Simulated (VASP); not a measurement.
Computed with PBEsol GGA, VASP's PBE PAW potentials (set 64) (plane waves; VASP 6.6.1).

The input files of a VASP run:

### POSCAR
```
Ge(111) slab
1.0
  4.0088984919   0.0000000000   0.0000000000
 -2.0044492459   3.4718078392   0.0000000000
  0.0000000000   0.0000000000  24.8500813813
Ge
6
Direct
  0.6666670000   0.3333330000   0.3847450000
  0.0000000000   0.0000000000   0.3518150000
  0.3333330000   0.6666670000   0.5164650000
  0.6666670000   0.3333330000   0.4835350000
  0.0000000000   0.0000000000   0.6481850000
  0.3333330000   0.6666670000   0.6152550000
```

KPOINTS:
```
Automatic mesh
0
Gamma
8 8 1
0 0 0
```

**INCAR**
```
SYSTEM=Ge(111) slab
PREC=Normal; ENCUT=400; LREAL=.False.
LASPH=.True.
EDIFF=1E-5; NELM=100; NELMIN=4
ALGO=Normal; LMAXMIX=4
ISMEAR=1; SIGMA=0.1
GGA=PS
IBRION=2; NSW=50; ISIF=2
EDIFFG=-0.03
LWAVE=.True.; LCHARG=.False.
DIPOL=0.5 0.5 0.5
LDIPOL=.True.; IDIPOL=3
```

POTCAR, in this order: Ge_d (PBE.64 set). Program: vasp_std.

Output of the run:

File OUTCAR:
```
 ion  position               nearest neighbor table
   1  0.667  0.333  0.385-   2 2.45   4 2.45   2 2.45   2 2.45
   2  0.000  0.000  0.352-   1 2.45   1 2.45   1 2.45
   3  0.333  0.667  0.516-   4 2.45   4 2.45   6 2.45   4 2.45
   4  0.667  0.333  0.484-   3 2.45   3 2.45   1 2.45   3 2.45
   5  0.000  0.000  0.648-   6 2.45   6 2.45   6 2.45
   6  0.333  0.667  0.615-   5 2.45   3 2.45   5 2.45   5 2.45
  LATTYP: Found a hexagonal cell.
 ALAT       =     4.0088984919
 C/A-ratio  =     6.1987305070
 Subroutine PRICEL returns:
 Original cell was already a primitive cell.
 Subroutine GETGRP returns: Found 12 space group operations
The static configuration has the point symmetry D_3d.
The dynamic configuration has the point symmetry D_3d.
 Subroutine INISYM returns: Found 12 space group operations
 Subroutine IBZKPT returns following result:
 Found     10 irreducible k-points:

 Following reciprocal coordinates:
            Coordinates               Weight
  0.000000  0.000000  0.000000      1.000000
  0.125000  0.000000  0.000000      6.000000
  0.250000  0.000000  0.000000      6.000000
  0.375000  0.000000  0.000000      6.000000
...
```

File OSZICAR:
```
...
DAV:  18    -0.276098483186E+02   -0.24398E-04   -0.89384E-06   716   0.201E-02    0.122E-03
DAV:  19    -0.276098632793E+02   -0.14961E-04   -0.11646E-06   726   0.123E-02    0.630E-04
DAV:  20    -0.276098764774E+02   -0.13198E-04   -0.55709E-07   674   0.851E-03    0.526E-04
DAV:  21    -0.276098882373E+02   -0.11760E-04   -0.77054E-07   706   0.110E-02    0.462E-04
DAV:  22    -0.276098917484E+02   -0.35111E-05   -0.23079E-07   668   0.758E-03
   1 F= -.27609892E+02 E0= -.27610776E+02  d E =-.276099E+02
       N       E                     dE             d eps       ncg     rms          rms(c)
DAV:   1    -0.276181319729E+02   -0.82437E-02   -0.83549E+00  1150   0.162E+01    0.207E-01
DAV:   2    -0.276320394121E+02   -0.13907E-01   -0.14863E-01  1252   0.429E+00    0.119E-01
DAV:   3    -0.276337393540E+02   -0.16999E-02   -0.21608E-02  1252   0.298E+00    0.623E-02
DAV:   4    -0.276340526950E+02   -0.31334E-03   -0.41879E-03  1210   0.166E+00    0.361E-02
DAV:   5    -0.276344095560E+02   -0.35686E-03   -0.35414E-03  1564   0.669E-01    0.232E-02
DAV:   6    -0.276344328796E+02   -0.23324E-04   -0.25212E-04  1024   0.239E-01    0.133E-02
DAV:   7    -0.276344467170E+02   -0.13837E-04   -0.82979E-05  1056   0.136E-01    0.370E-03
DAV:   8    -0.276344499352E+02   -0.32182E-05   -0.13386E-05   588   0.939E-02
   2 F= -.27634450E+02 E0= -.27635388E+02  d E =-.245582E-01
       N       E                     dE             d eps       ncg     rms          rms(c)
DAV:   1    -0.276349011983E+02   -0.45448E-03   -0.82381E-01  1160   0.506E+00    0.625E-02
DAV:   2    -0.276362463390E+02   -0.13451E-02   -0.14161E-02  1316   0.117E+00    0.343E-02
DAV:   3    -0.276363629840E+02   -0.11664E-03   -0.14273E-03  1242   0.740E-01    0.188E-02
DAV:   4    -0.276363795069E+02   -0.16523E-04   -0.22003E-04  1026   0.469E-01    0.105E-02
DAV:   5    -0.276364088910E+02   -0.29384E-04   -0.23118E-04  1274   0.118E-01    0.571E-03
DAV:   6    -0.276364103455E+02   -0.14546E-05   -0.60725E-06   546   0.236E-02
   3 F= -.27636410E+02 E0= -.27637096E+02  d E =-.265186E-01
       N       E                     dE             d eps       ncg     rms          rms(c)
DAV:   1    -0.276364274280E+02   -0.18537E-04   -0.53624E-02  1158   0.129E+00    0.157E-02
DAV:   2    -0.276365158396E+02   -0.88412E-04   -0.92872E-04  1278   0.297E-01    0.951E-03
DAV:   3    -0.276365239090E+02   -0.80694E-05   -0.92709E-05   994   0.206E-01    0.511E-03
DAV:   4    -0.276365262413E+02   -0.23322E-05   -0.15402E-05   604   0.124E-01
   4 F= -.27636526E+02 E0= -.27637161E+02  d E =-.266345E-01
       N       E                     dE             d eps       ncg     rms          rms(c)
DAV:   1    -0.276364943592E+02    0.29550E-04   -0.62405E-03  1152   0.439E-01    0.652E-03
DAV:   2    -0.276365055817E+02   -0.11223E-04   -0.11514E-04  1226   0.105E-01    0.336E-03
DAV:   3    -0.276365069503E+02   -0.13685E-05   -0.12605E-05   554   0.775E-02    0.162E-03
DAV:   4    -0.276365073989E+02   -0.44857E-06   -0.20801E-06   564   0.453E-02
   5 F= -.27636507E+02 E0= -.27637159E+02  d E =-.266157E-01
       N       E                     dE             d eps       ncg     rms          rms(c)
DAV:   1    -0.276374272376E+02   -0.92029E-03   -0.42083E-01  1188   0.364E+00    0.408E-02
DAV:   2    -0.276380835662E+02   -0.65633E-03   -0.68741E-03  1380   0.569E-01    0.201E-02
DAV:   3    -0.276381111874E+02   -0.27621E-04   -0.37058E-04  1252   0.228E-01    0.133E-02
DAV:   4    -0.276381112857E+02   -0.98213E-07   -0.33889E-05   936   0.287E-01
   6 F= -.27638111E+02 E0= -.27638774E+02  d E =-.160389E-02
       N       E                     dE             d eps       ncg     rms          rms(c)
DAV:   1    -0.276385613536E+02   -0.45017E-03   -0.10463E-01  1198   0.182E+00    0.196E-02
DAV:   2    -0.276387379354E+02   -0.17658E-03   -0.18445E-03  1390   0.287E-01    0.103E-02
DAV:   3    -0.276387399558E+02   -0.20204E-05   -0.38669E-05   982   0.982E-02    0.655E-03
DAV:   4    -0.276387410877E+02   -0.11320E-05   -0.15236E-05   616   0.137E-01
   7 F= -.27638741E+02 E0= -.27639411E+02  d E =-.223369E-02
       N       E                     dE             d eps       ncg     rms          rms(c)
DAV:   1    -0.276389772637E+02   -0.23731E-03   -0.41491E-01  1196   0.362E+00    0.395E-02
DAV:   2    -0.276396367260E+02   -0.65946E-03   -0.68751E-03  1396   0.568E-01    0.198E-02
DAV:   3    -0.276396644293E+02   -0.27703E-04   -0.36202E-04  1224   0.237E-01    0.138E-02
DAV:   4    -0.276396640691E+02    0.36017E-06   -0.34867E-05   924   0.300E-01
   8 F= -.27639664E+02 E0= -.27640348E+02  d E =-.315667E-02
       N       E                     dE             d eps       ncg     rms          rms(c)
DAV:   1    -0.276373775258E+02    0.22869E-02   -0.16580E+00  1196   0.726E+00    0.803E-02
DAV:   2    -0.276401008815E+02   -0.27234E-02   -0.28365E-02  1378   0.113E+00    0.397E-02
DAV:   3    -0.276401845762E+02   -0.83695E-04   -0.11695E-03  1250   0.346E-01    0.265E-02
DAV:   4    -0.276401853865E+02   -0.81033E-06   -0.12366E-04  1254   0.547E-01    0.138E-02
DAV:   5    -0.276401924649E+02   -0.70784E-05   -0.74539E-05  1328   0.106E-01
   9 F= -.27640192E+02 E0= -.27640913E+02  d E =-.368507E-02
       N       E                     dE             d eps       ncg     rms          rms(c)
DAV:   1    -0.276399591140E+02    0.22627E-03   -0.86390E-01  1164   0.511E+00    0.532E-02
DAV:   2    -0.276414866297E+02   -0.15275E-02   -0.15739E-02  1356   0.923E-01    0.303E-02
DAV:   3    -0.276415606781E+02   -0.74048E-04   -0.93585E-04  1196   0.632E-01    0.165E-02
DAV:   4    -0.276415716568E+02   -0.10979E-04   -0.12695E-04   992   0.327E-01    0.110E-02
DAV:   5    -0.276415854824E+02   -0.13826E-04   -0.10638E-04  1258   0.142E-01    0.469E-03
DAV:   6    -0.276415875326E+02   -0.20501E-05   -0.20170E-05   696   0.543E-02
  10 F= -.27641588E+02 E0= -.27642263E+02  d E =-.139507E-02
       N       E                     dE             d eps       ncg     rms          rms(c)
DAV:   1    -0.276304075297E+02    0.11178E-01   -0.68340E+00  1164   0.144E+01    0.150E-01
DAV:   2    -0.276429105305E+02   -0.12503E-01   -0.12876E-01  1344   0.258E+00    0.820E-02
DAV:   3    -0.276434415830E+02   -0.53105E-03   -0.69517E-03  1188   0.154E+00    0.459E-02
DAV:   4    -0.276435085981E+02   -0.67015E-04   -0.96343E-04  1228   0.923E-01    0.306E-02
DAV:   5    -0.276435981852E+02   -0.89587E-04   -0.81233E-04  1474   0.406E-01    0.142E-02
DAV:   6    -0.276436139340E+02   -0.15749E-04   -0.14750E-04   958   0.167E-01    0.913E-03
DAV:   7    -0.276436163686E+02   -0.24346E-05   -0.36410E-05   676   0.186E-01
  11 F= -.27643616E+02 E0= -.27644166E+02  d E =-.342390E-02
       N       E                     dE             d eps       ncg     rms          rms(c)
DAV:   1    -0.276431462525E+02    0.46768E-03   -0.57618E-01  1178   0.419E+00    0.496E-02
DAV:   2    -0.276441633746E+02   -0.10171E-02   -0.10623E-02  1470   0.726E-01    0.223E-02
DAV:   3    -0.276442258710E+02   -0.62496E-04   -0.75066E-04  1226   0.413E-01    0.166E-02
DAV:   4    -0.276442250330E+02    0.83794E-06   -0.53261E-05   950   0.325E-01
  12 F= -.27644225E+02 E0= -.27644929E+02  d E =-.608664E-03
       N       E                     dE             d eps       ncg     rms          rms(c)
DAV:   1    -0.276441630251E+02    0.62846E-04   -0.18143E-02  1184   0.758E-01    0.121E-02
DAV:   2    -0.276441981325E+02   -0.35107E-04   -0.37715E-04  1270   0.348E-01    0.605E-03
DAV:   3    -0.276442053687E+02   -0.72362E-05   -0.77476E-05   860   0.171E-01    0.327E-03
DAV:   4    -0.276442084728E+02   -0.31041E-05   -0.28550E-05   808   0.109E-01
  13 F= -.27644208E+02 E0= -.27644881E+02  d E =-.592104E-03
```

**OUTCAR**
```
------------------------ aborting loop because EDIFF is reached ----------------------------------------
  FORCE on cell =-STRESS in cart. coord.  units (eV):
  Direction    XX          YY          ZZ          XY          YZ          ZX
  --------------------------------------------------------------------------------------
  Total       -0.4615879     -0.4615878     -0.2904484     -0.0000000      0.0000000     -0.0000000
  in kB       -2.1382398     -2.1382397     -1.3454606     -0.0000000      0.0000000     -0.0000000
  external PRESSURE =      -1.8739801 kB  Pullay stress =       0.0000000 kB
  volume of cell :      345.87
      direct lattice vectors                 reciprocal lattice vectors
     4.008898492  0.000000000  0.000000000     0.249445079  0.144017187  0.000000000
    -2.004449246  3.471807839  0.000000000     0.000000000  0.288034375  0.000000000
     0.000000000  0.000000000 24.850081381     0.000000000  0.000000000  0.040241317
 POSITION                                       TOTAL-FORCE (eV/Angst)
 -----------------------------------------------------------------------------------
      2.00445      1.15727      9.48550        -0.000000      0.000000      0.011238
     -0.00000      0.00000      8.70839         0.000000      0.000000     -0.026413
     -0.00000      2.31454     12.82918        -0.000000      0.000000     -0.011953
      2.00445      1.15727     12.02090        -0.000000     -0.000000      0.011953
      0.00000      0.00000     16.14169         0.000000     -0.000000      0.026413
     -0.00000      2.31454     15.36458         0.000000     -0.000000     -0.011238
 -----------------------------------------------------------------------------------
    total drift:                               -0.000000      0.000000      0.000000
  FREE ENERGIE OF THE ION-ELECTRON SYSTEM (eV)
  ---------------------------------------------------
  free  energy   TOTEN  =       -27.6442084728 eV

  energy  without entropy=      -27.6462257404  energy(sigma->0) =      -27.64488090

 reached required accuracy - stopping structural energy minimisation
```
(Selected blocks of OUTCAR.)

### CONTCAR
```
Ge(111) slab
   1.00000000000000
     4.0088984919000001    0.0000000000000000    0.0000000000000000
    -2.0044492459000001    3.4718078391999998    0.0000000000000000
     0.0000000000000000    0.0000000000000000   24.8500813813000008
  Ge
     6
Direct
     0.6666669999999968    0.3333330000000032    0.3817088948089524
     0.0000000000000000    0.0000000000000000    0.3504372589879362
     0.3333330000000032    0.6666669999999968    0.5162632459418828
     0.6666669999999968    0.3333330000000032    0.4837367540581173
     0.0000000000000000    0.0000000000000000    0.6495627410120639
     0.3333330000000032    0.6666669999999968    0.6182911051910478
```

File OUTCAR:
```
 val. band max:       -1.1912568627   @ k =   0.2500   0.2500   0.0000

 cond. band min:      -1.0475242664   @ k =   0.3750   0.2500   0.0000


 Fermi energy:        -1.0896287609

 k-point     1 :       0.0000    0.0000    0.0000
  band No.  band energies     occupation
      1     -25.5641      2.00000
      2     -25.5641      2.00000
      3     -25.5252      2.00000
      4     -25.5113      2.00000
      5     -25.5037      2.00000
      6     -25.5037      2.00000
      7     -25.4510      2.00000
      8     -25.4510      2.00000
      9     -25.4452      2.00000
     10     -25.4452      2.00000
     11     -25.3912      2.00000
     12     -25.3912      2.00000
     13     -25.3904      2.00000
     14     -25.3904      2.00000
     15     -25.3382      2.00000
     16     -25.3306      2.00000
     17     -25.3178      2.00000
     18     -25.3178      2.00000
     19     -25.2858      2.00000
     20     -25.2858      2.00000
     21     -25.2726      2.00000
     22     -25.2724      2.00000
     23     -25.1830      2.00000
     24     -25.1830      2.00000
     25     -25.1828      2.00000
     26     -25.1828      2.00000
     27     -25.1505      2.00000
     28     -25.1505      2.00000
     29     -25.1504      2.00000
     30     -25.1504      2.00000
     31     -13.1604      2.00000
     32     -12.4969      2.00000
     33     -11.7909      2.00000
     34      -7.1826      2.00000
     35      -5.0864      2.00000
     36      -2.5080      2.00000
     37      -1.9063      2.00000
     38      -1.9063      2.00000
     39      -1.4457      2.00001
     40      -1.4457      2.00001
     41      -1.0019     -0.01464
     42      -1.0019     -0.01470
     43      -0.5404     -0.00000
     44      -0.2479     -0.00000
     45       0.1830     -0.00000
     46       0.3138     -0.00000
     47       2.3155      0.00000
     48       2.3155      0.00000
     49       2.9074      0.00000
     50       2.9074      0.00000

...
```

The cell is a thin slab with vacuum, built from Ge (diamond): (111) face. Both faces are bare and unreconstructed (1×1), with one dangling bond per surface atom, and the run has no spin polarisation. The real surface reconstructs, which this small cell can't show. The slab is metallic here: the printed band edges are only the highest filled and lowest empty levels on the k-mesh, not the edges of a gap.
